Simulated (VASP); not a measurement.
```xyz
8
Lattice="3.7734 0.0000 0.0000 -1.8867 3.2679 0.0000 0.0000 0.0000 16.5208" Properties=species:S:1:pos:R:3 pbc="T T T"
Ga     0.0000     0.0000     1.2212
Ga     0.0000     0.0000    15.2996
Ga     1.8867     1.0893     7.0400
Ga     1.8867     1.0893     9.4808
Se     1.8867     1.0893    14.1446
Se     1.8867     1.0893     2.3762
Se     0.0000     2.1786    10.6362
Se     0.0000     2.1786     5.8845
```

These are PBEsol GGA, VASP's PBE PAW potentials (set 64) (plane waves; VASP 6.6.1) values and carry that method's errors. Settings: 300 eV cut-off, 5×5×1 Γ-centred mesh, Fermi-Dirac smearing of 0.020 eV, potentials Ga_d Se.

At this cut-off the stress carries a Pulay error, which pulls relaxed volumes low. Energy and stress use the plane-wave basis of the starting cell.

The ions, cell shape and volume are relaxed. Which structure does the run end with?

```xyz
8
Lattice="3.7557 0.0000 0.0000 -1.8779 3.2526 0.0000 0.0000 0.0000 16.2659" Properties=species:S:1:pos:R:3 pbc="T T T"
Ga     3.7557     0.0000     1.2153
Ga     0.0000     0.0000    15.0506
Ga     1.8779     1.0842     6.9180
Ga     1.8779     1.0842     9.3479
Se     1.8779     1.0842    13.8823
Se     1.8779     1.0842     2.3837
Se     0.0000     2.1684    10.5164
Se     0.0000     2.1684     5.7495
```
Space group P-6m2 (187), at a tolerance of 0.03 Å.

How do energy and volume change from the first to the last step?

The energy (σ→0) changes by -0.9 meV/atom and the volume by -2.5 %, in 31 ionic steps.

```
step  E(σ→0) (eV)  max force (eV/Å)  pressure (GPa)  volume (Å³)
----  -----------  ----------------  --------------  -----------
1        -33.1586             0.114           -0.37       203.72
2        -33.1629             0.059            0.05       201.97
3        -33.1630             0.060            0.12       201.83
4        -33.1637             0.033           -0.08       201.98
5        -33.1637             0.035           -0.09       201.98
6        -33.1639             0.009           -0.05       201.62
7        -33.1638             0.009           -0.02       201.60
8        -33.1638             0.009           -0.04       201.61
9        -33.1640             0.017            0.00       201.36
10       -33.1640             0.037            0.16       200.80
11       -33.1641             0.030            0.14       201.01
12       -33.1640             0.024            0.10       201.18
13       -33.1641             0.022            0.06       201.17
14       -33.1644             0.018            0.04       201.12
15       -33.1646             0.026           -0.01       201.04
16       -33.1646             0.055           -0.14       200.86
17       -33.1647             0.038           -0.08       200.96
18       -33.1648             0.034           -0.04       200.88
19       -33.1650             0.022           -0.04       200.66
20       -33.1653             0.020           -0.02       200.21
21       -33.1652             0.052            0.04       199.31
22       -33.1654             0.025           -0.05       200.02
23       -33.1654             0.033            0.01       199.66
24       -33.1654             0.028           -0.04       199.87
25       -33.1654             0.029            0.00       199.76
```

The structure comes from a computed database's GaSe entry (P-6m2); how it stands against other phases isn't given here. This run relaxes it. Symmetry was kept, so distortions that lower it aren't found. The run is one of a series of settings (EDIFFG = -0.01, IBRION = 2, ISIF = 3, NSW = 50 against the base run), some of them coarse on purpose.
